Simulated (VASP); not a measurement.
Method: PBE GGA with D4 dispersion, VASP's PBE PAW potentials (set 64) (plane waves; VASP 6.6.1). For the first row: Settings: 520 eV cut-off, 7×7×7 Γ-centred mesh, Gaussian smearing of 0.050 eV, potentials Sn_d Te.

| system | energy (eV/atom) |
|---|---|
| SnTe (rock salt) | -4.2140 |
| Sn (beta) | -4.2252 |
| Te (trig) | -3.6223 |

The references are the elements' solids at the same level; no temperature or zero-point terms are added.  Spin-orbit coupling is left out.

### Question
What is the formation energy per atom of SnTe?

### Answer
The references average (1×(-4.2252) + 1×(-3.6223))/2 = -3.9238 eV, so the formation energy is -4.2140 − (-3.9238) = -0.290 eV/atom.
